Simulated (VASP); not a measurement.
OSZICAR of a VASP run on ZrO2 (fluorite):

### OSZICAR
```
       N       E                     dE             d eps       ncg     rms          rms(c)
DAV:   1     0.162721720348E+03    0.16272E+03   -0.15108E+04   928   0.158E+03
DAV:   2    -0.620972222650E+02   -0.22482E+03   -0.22305E+03  1184   0.400E+02
DAV:   3    -0.705442749618E+02   -0.84471E+01   -0.84316E+01  1528   0.758E+01
DAV:   4    -0.707183989225E+02   -0.17412E+00   -0.17410E+00  1192   0.867E+00
DAV:   5    -0.707213519338E+02   -0.29530E-02   -0.29529E-02  1336   0.873E-01    0.261E+01
DAV:   6    -0.537760152942E+02    0.16945E+02   -0.19838E+01  1224   0.426E+01    0.949E+00
DAV:   7    -0.552590966008E+02   -0.14831E+01   -0.30975E+00  1064   0.178E+01    0.395E+00
DAV:   8    -0.488478916284E+02    0.64112E+01   -0.18025E+00   952   0.162E+01    0.413E+00
DAV:   9    -0.546235451418E+02   -0.57757E+01   -0.39399E+00  1016   0.188E+01    0.312E+00
DAV:  10    -0.543611372893E+02    0.26241E+00   -0.11764E+00   984   0.105E+01    0.127E+00
DAV:  11    -0.543832855373E+02   -0.22148E-01   -0.18234E-02  1248   0.129E+00    0.117E+00
DAV:  12    -0.543944034563E+02   -0.11118E-01   -0.35143E-02  1024   0.194E+00    0.512E-01
DAV:  13    -0.543989646860E+02   -0.45612E-02   -0.45436E-03   976   0.880E-01    0.488E-01
DAV:  14    -0.543956597724E+02    0.33049E-02   -0.25630E-03  1104   0.454E-01    0.342E-01
DAV:  15    -0.543932675690E+02    0.23922E-02   -0.10569E-02  1056   0.687E-01    0.550E-02
DAV:  16    -0.543935543898E+02   -0.28682E-03   -0.22057E-03  1224   0.368E-01    0.157E-01
DAV:  17    -0.543936808006E+02   -0.12641E-03   -0.83754E-05   984   0.923E-02    0.101E-01
DAV:  18    -0.543937117260E+02   -0.30925E-04   -0.67008E-05   976   0.872E-02    0.817E-02
DAV:  19    -0.543936437620E+02    0.67964E-04   -0.12361E-04  1048   0.774E-02    0.432E-02
DAV:  20    -0.543936174263E+02    0.26336E-04   -0.68591E-05  1152   0.554E-02    0.163E-02
DAV:  21    -0.543936144224E+02    0.30039E-05   -0.10971E-05  1000   0.247E-02    0.579E-03
DAV:  22    -0.543936128569E+02    0.15655E-05   -0.17156E-06  1240   0.972E-03    0.195E-03
DAV:  23    -0.543936127845E+02    0.72389E-07   -0.23456E-07   592   0.392E-03
   1 F= -.54393613E+02 E0= -.54393613E+02  d E =0.000000E+00
       N       E                     dE             ncg
       N       E                     dE             ncg
       N       E                     dE             ncg
```

Q: Which electronic solver shows in the log?

A: It is blocked Davidson (ALGO = Normal, or the opening steps of other solvers). The INCAR had ALGO = Normal.

Q: Can the final energy be trusted as converged?

A: The run converged. It stopped with EDIFF = 1E-7, NELM = 100 (SCAN meta-GGA, plane waves, VASP's PBE PAW potentials (set 64)).

The compound is ZrO2 in the fluorite structure, the high-temperature cubic form, which is unstable at 0 K; the monoclinic form is the stable one. It was relaxed first.
